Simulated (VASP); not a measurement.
# InS monolayer and its bilayer, part 6 of 6

What are the lattice, gap and band positions of InS monolayer, and what does a second sheet change?

VASP 6.6.1, plane waves and PAW; the level of theory is named at each step.

So far, gap on the k-mesh (eV): step 2 (relaxing the monolayer) 1.83; step 8 (a rigid stacking) 1.19; step 13 (relaxing the bilayer) 1.35.

**14. Levels and bands of the bilayer**

Level of this step: optB86b-vdW; plane waves and PAW (In, S) (VASP).

The same static run as for one sheet shows what the neighbour does to the levels.

Input file INCAR:

```
SYSTEM = InS
PREC = Normal
ENCUT = 350
EDIFF = 1E-06
NELM = 120
ISMEAR = 0
SIGMA = 0.03
LREAL = .FALSE.
ALGO = Fast
GGA = MK
AGGAC = 0
LUSE_VDW = .TRUE.
PARAM1 = 0.1234
PARAM2 = 1
LASPH = .TRUE.
NBANDS = 26
LORBIT = 11
LWAVE = .FALSE.
LCHARG = .FALSE.
KPAR = 4
IDIPOL = 3
LDIPOL = .TRUE.
DIPOL = 0.5 0.5 0.5
LVHAR = .TRUE.
LVACPOTAV = .TRUE.
NEDOS = 1500
```

Input file POSCAR:

```
InS
1.0
    3.8935014421      0.0000000000      0.0000000000
   -1.9467507211      3.3718711585      0.0000000000
    0.0000000000      0.0000000000     30.5727023720
In S
4 4
Direct
    0.3333333300      0.6666666700      0.3212422105
    0.3333333300      0.6666666700      0.4128621795
    0.6666666700      0.3333333300      0.5871442596
    0.6666666700      0.3333333300      0.6787620257
    0.6666666700      0.3333333300      0.2813996600
    0.6666666700      0.3333333300      0.4526729232
    0.0000000000      0.0000000000      0.5473114543
    0.0000000000      0.0000000000      0.7186052873
```

Input file KPOINTS:

```
Automatic mesh
0
Gamma
9 9 1
0 0 0
```

Input file KPOINTS_OPT:

```
Line mode
14
Line-mode
Reciprocal
  0.00000000   0.00000000   0.00000000 GAMMA
  0.50000000   0.00000000   0.00000000 M

  0.50000000   0.00000000   0.00000000 M
  0.33333333   0.33333333   0.00000000 K

  0.33333333   0.33333333   0.00000000 K
  0.00000000   0.00000000   0.00000000 GAMMA
```

Potentials, in the order of the species: In and S (PBE family, release 64).

The run is started by

```sh
> mpirun -np 4 vasp_std
```

What it wrote:

```text
[... set-up lines as in an earlier step ...]
 entering main loop
       N       E                     dE             d eps       ncg     rms          rms(c)
DAV:   1     0.220512821099E+03    0.22051E+03   -0.96144E+03   624   0.748E+02
DAV:   2     0.116645516191E+02   -0.20885E+03   -0.20261E+03   908   0.163E+02
DAV:   3    -0.186454310911E+02   -0.30310E+02   -0.30015E+02   798   0.673E+01
DAV:   4    -0.196510589346E+02   -0.10056E+01   -0.10020E+01   784   0.149E+01
DAV:   5    -0.196865545146E+02   -0.35496E-01   -0.35476E-01   878   0.275E+00    0.122E+01
RMM:   6    -0.180900699893E+02    0.15965E+01   -0.28422E+00   648   0.549E+00    0.795E+00
RMM:   7    -0.180834699663E+02    0.66000E-02   -0.19066E+00   686   0.420E+00    0.288E+00
RMM:   8    -0.180169466170E+02    0.66523E-01   -0.42767E-01   650   0.248E+00    0.413E-01
RMM:   9    -0.180057976261E+02    0.11149E-01   -0.31330E-02   737   0.901E-01    0.247E-01
RMM:  10    -0.180066454755E+02   -0.84785E-03   -0.93055E-03   850   0.364E-01    0.193E-01
RMM:  11    -0.180074329230E+02   -0.78745E-03   -0.30443E-03   724   0.231E-01    0.139E-01
RMM:  12    -0.180068110841E+02    0.62184E-03   -0.15414E-03   746   0.155E-01    0.434E-02
RMM:  13    -0.180069090725E+02   -0.97988E-04   -0.57572E-04   859   0.852E-02    0.475E-02
RMM:  14    -0.180069126384E+02   -0.35659E-05   -0.62351E-05   784   0.374E-02    0.213E-02
RMM:  15    -0.180069165280E+02   -0.38896E-05   -0.62733E-05   765   0.297E-02    0.733E-03
RMM:  16    -0.180069561071E+02   -0.39579E-04   -0.17843E-05   829   0.165E-02    0.750E-03
RMM:  17    -0.180069653943E+02   -0.92871E-05   -0.13447E-06   539   0.621E-03    0.444E-03
RMM:  18    -0.180069945128E+02   -0.29118E-04   -0.43485E-06   658   0.919E-03    0.686E-03
RMM:  19    -0.180069967871E+02   -0.22744E-05   -0.61826E-07   470   0.393E-03    0.594E-03
RMM:  20    -0.180069984790E+02   -0.16918E-05   -0.24044E-07   446   0.249E-03    0.287E-03
RMM:  21    -0.180070019313E+02   -0.34523E-05   -0.72327E-07   513   0.408E-03    0.228E-03
RMM:  22    -0.180070021467E+02   -0.21547E-06   -0.92771E-08   381   0.154E-03
 [... a notice as in an earlier step ...]

   1 F= -.18007002E+02 E0= -.18007002E+02  d E =-.928209E-12
 Start KPOINTS_OPT (optional k-point list driver)
k-point batch [1-12\42]
       N       E                     dE             ncg
DAV:   1     0.132978368625E+03   -0.37147E+04      624
DAV:   2    -0.222751363622E+04   -0.23605E+04      938
DAV:   3    -0.258354119115E+04   -0.35603E+03      780
DAV:   4    -0.259554483828E+04   -0.12004E+02      880
DAV:   5    -0.259590178946E+04   -0.35695E+00      846
DAV:   6    -0.259591464657E+04   -0.12857E-01      920
DAV:   7    -0.259591519501E+04   -0.54844E-03      888
DAV:   8    -0.259591521833E+04   -0.23315E-04      800
DAV:   9    -0.259591521852E+04   -0.18909E-06      632
[...]
k-point batch [37-42\42]
       N       E                     dE             ncg
DAV:   1     0.435814982741E+04   -0.45503E+03      312
DAV:   2     0.317071567740E+04   -0.11874E+04      492
DAV:   3     0.299232921435E+04   -0.17839E+03      386
DAV:   4     0.298702990571E+04   -0.52993E+01      440
DAV:   5     0.298683606897E+04   -0.19384E+00      436
DAV:   6     0.298682799040E+04   -0.80786E-02      464
DAV:   7     0.298682773836E+04   -0.25204E-03      456
DAV:   8     0.298682772998E+04   -0.83748E-05      392
DAV:   9     0.298682772989E+04   -0.89625E-07      320
```

Wall time 2.9 min (4 MPI ranks of Intel Xeon Platinum 8259CL at 2.50GHz (Skylake/Cascade Lake), shared host); peak memory 1.9 GiB; 9.3 min of CPU time.

OUTCAR, selected parts (step 14):

```text
   NELECT =      36.0000    total number of electrons

 dipolmoment           0.000000      0.000000      0.000840 electrons x Angstroem

 E-fermi :  -1.3591

 k-point     1 :       0.0000    0.0000    0.0000
  band No.  band energies     occupation
    ...
     14      -2.3972      2.00000
     15      -2.3470      2.00000
     16      -2.3470      2.00000
     17      -2.2231      2.00000
     18      -1.5392      2.00000
     19      -0.1514      0.00000
     20       0.4295      0.00000
     21       1.5166      0.00000
     22       1.5395      0.00000
     23       3.7971      0.00000
    ...

Total vdW correction in eV:      8.7235603

  Total        0.1904531      0.1904531     -0.0289298     -0.0000000     -0.0000000      0.0000000
  in kB        0.7602448      0.7602448     -0.1154811     -0.0000000     -0.0000000      0.0000000
  external PRESSURE =       0.4683361 kB  Pullay stress =       0.0000000 kB

 POSITION                                       TOTAL-FORCE (eV/Angst)
 -----------------------------------------------------------------------------------
     -0.00000      2.24791      9.82124        -0.000000      0.000000     -0.006846
     -0.00000      2.24791     12.62231        -0.000000      0.000000      0.008949
      1.94675      1.12396     17.95059        -0.000000      0.000000     -0.010520
      1.94675      1.12396     20.75159        -0.000000      0.000000      0.008234
      1.94675      1.12396      8.60315         0.000000      0.000000      0.005199
      1.94675      1.12396     13.83943        -0.000000     -0.000000     -0.006468
      0.00000      0.00000     16.73279         0.000000      0.000000      0.007251
      0.00000      0.00000     21.96971        -0.000000     -0.000000     -0.005799
 -----------------------------------------------------------------------------------
    total drift:                               -0.000014      0.000008      0.000234

  FREE ENERGIE OF THE ION-ELECTRON SYSTEM (eV)
  ---------------------------------------------------
  free  energy   TOTEN  =       -18.0070021467 eV

  energy  without entropy=      -18.0070021467  energy(sigma->0) =      -18.00700215

Total vdW correction in eV:      8.7235243

 vacuum level on the upper side and lower side of the slab         4.822         4.810

[... 7 parts as in an earlier step ...]

[... 10 further parts left out ...]
```

Numbers from this step:

* electronic cycles: 22
* Fermi energy: -1.359 eV
* least gap on mesh and path: 1.345 eV
* least direct gap on mesh and path: 1.388 eV
* dipole moment: 0, 0, 8.40e-4 e·Å
* vacuum levels: 4.822, 4.81 eV
* ionisation potentials of the upper and lower face: 6.319, 6.307 eV
* electron affinities of the upper and lower face: 4.973, 4.961 eV

The electronic bands at the labelled points (eV, zero at the valence-band top; v1 is the highest filled band, c1 the lowest empty one):

```tsv
point	v4	v3	v2	v1	c1	c2	c3	c4
Γ	-0.85	-0.85	-0.73	-0.04	1.35	1.93	3.01	3.04
0.46 of the way	-1.34	-1.24	-0.44	-0.16	2.53	2.66	3.10	3.26
M	-1.80	-1.68	-1.14	-1.03	1.97	2.09	2.41	2.56
0.46 of the way	-1.81	-1.63	-1.08	-1.05	2.35	2.39	2.77	2.90
K	-1.70	-1.61	-1.21	-1.09	2.34	2.38	3.13	3.13
0.54 of the way	-1.63	-1.61	-0.42	-0.24	2.79	2.85	3.35	3.41
Γ	-0.85	-0.85	-0.73	-0.04	1.35	1.93	3.01	3.04
```

Of the projections kept (In, S), the largest for each band there; the rest of the weight can lie on other orbitals:

```tsv
point	v4	v3	v2	v1	c1	c2	c3	c4
Γ	S 0.78	S 0.78	S 0.64	S 0.66	In 0.52	S 0.54	In 0.79	In 0.79
M	S 0.67	S 0.67	In 0.63	In 0.63	In 0.66	In 0.67	In 0.67	In 0.66
K	S 0.70	S 0.76	In 0.77	In 0.70	In 0.70	In 0.69	In 0.67	In 0.67
Γ	S 0.78	S 0.78	S 0.64	S 0.66	In 0.52	S 0.54	In 0.79	In 0.79
```

Zero at the Fermi level. The planar average of the electrostatic potential by height:

height (Å), planar average of the electrostatic potential (eV) and a bar from the least value:
```
        0       6.18 ##############################
        1       6.17 ##############################
        2       6.17 ##############################
        3       6.17 ##############################
        4       6.17 ##############################
        5       6.17 ##############################
        6       6.16 ##############################
        7       5.90 #############################
        8       0.24 ##################
        9      -8.61 #
       10      -6.08 ######
       11       2.15 ######################
       12      -2.90 ############
       13      -6.44 #####
       14      -7.35 ####
       15       4.98 ############################
       16       2.28 ######################
       17      -9.19 
       18      -6.48 #####
       19       1.31 ####################
       20      -1.58 ###############
       21      -6.55 #####
       22      -8.53 #
       23       4.64 ###########################
       24       6.10 ##############################
       25       6.18 ##############################
       26       6.18 ##############################
       27       6.18 ##############################
       28       6.18 ##############################
       29       6.18 ##############################
       30       6.18 ##############################
```

Density of states in the PAW spheres, an atom over height of the layer and energy from the Fermi level.

Ten even steps from '_' (0.00 states/eV) to '@' (1.24 states/eV), each cell a mean:
```
________________
________________
................
::::::::::::::::
================
##----####----**
@@====%%%%====@@
%%==--++++--==##
----------------
::::--====--::::
......::::::....
________________
__....____....__
..::::....::::..
..----....----..
..**##..::##**..
..++**....++++..
________________
________________
________________
________________
________________
```
Columns: height of the layer (Å) from 8.6 to 22 (not evenly spaced); rows upwards: energy from the Fermi level (eV) from -7.9 to 0.5.

The map of layer states is cut here 0.5 eV above the Fermi level, so it leaves out the states above that.

The vacuum level lies 6.32 eV above the highest filled level at the upper face; both faces agree, as the slab has next to no dipole.

The program found no field-free point at its default tolerance, but its printed level agrees with the flat part of the planar average.

**15. Putting the energies together**

This step: monolayer and bilayer, optB86b-vdW; plane waves and PAW (VASP 6.6.1).

This step runs nothing: it gathers the runs above.

Numbers from this step:

| Quantity | Value |
| --- | --- |
| polarisability per area of the slab or monolayer | 0.5466 Å |
| gap with spin orbit | 1.824 eV |
| binding energy | -19.76 meV/Å² |
| interlayer gap | 2.893 Å |
| bilayer gap | 1.345 eV |
| bilayer level below vacuum | 6.319 eV |
| lattice a | 3.894 Å |
| lattice b | 3.894 Å |
| thickness | 5.236 Å |
| monolayer gap | 1.825 eV |
| ionisation potential at the upper face | 6.610 eV |

VASP counts both for electrons: a positive EFIELD is a field along -c, and a positive dipole, in electrons times A, points along -c. Field, by row:

```tsv
EFIELD (eV/Å)	dipole along z of the monolayer (e Å)	energy change of the monolayer (eV)
-0.1	-0.04983	-0.002493
0	0	0
0.1	0.04984	-0.002493
```

Rigid sheets, 3.1 Å apart. Stackings, by row:

```tsv
stacking	energy above the lowest (meV/Å²)
same orientation, shift 0.33 0.67	0
turned by 180 degrees, shift 0.00 0.00	0.03026
turned by 180 degrees, shift 0.67 0.33	0.1554
turned by 180 degrees, shift 0.33 0.67	13.34
same orientation, shift 0.00 0.00	13.57
```

The polarisability is the slope of the dipole against the field, as a volume for each unit of area.

**16. Outcome**

| Property | Result |
| --- | --- |
| lattice a | 3.89 Å |
| monolayer gap | 1.83 eV |
| gap with spin orbit | 1.82 eV |
| binding energy | -19.8 meV/Å² |
| interlayer gap | 2.89 Å |
| bilayer gap | 1.35 eV |
| polarisability per area of the slab or monolayer | 0.547 Å |

The monolayer relaxes to a = 3.894 Å and has a gap of 1.83 eV. The ionisation potential is 6.61 eV at both faces. Of 5 rigid stackings the lowest has the upper sheet in the same orientation and shifted by (0.33, 0.67) in cell vectors, and the highest lies 13.6 meV/Å² above it. Relaxed, the sheets lie 2.89 Å apart and bind by 19.8 meV/Å². The next stacking lies close, and only the lowest was relaxed, so the order could change. The second sheet narrows the gap, to 1.35 eV. All runs are without spin polarisation. The bilayer keeps the monolayer's lattice, and only high-symmetry stackings were tried. Semilocal gaps are too small. Levels against the vacuum, binding and the bilayer's gap are without spin-orbit coupling.

[Lines on the potential files, build, host, timing and source positions are cut from VASP's logs without a mark.]

[Logs are printed without paths, hosts, clocks, repeated set-up lines and the standing remarks that a program may print on its own settings, such as how far it seeks lower states.]

[Hosts, paths, dates, database ids (printed as entryN), source tags and the programs' standing remarks are cut or masked in the printed files.]

[Runs that stopped without an error message from VASP are left out.]

[In band tables of VASP the shares of atoms and orbitals are scaled to a sum of 1 inside the atoms' spheres.]
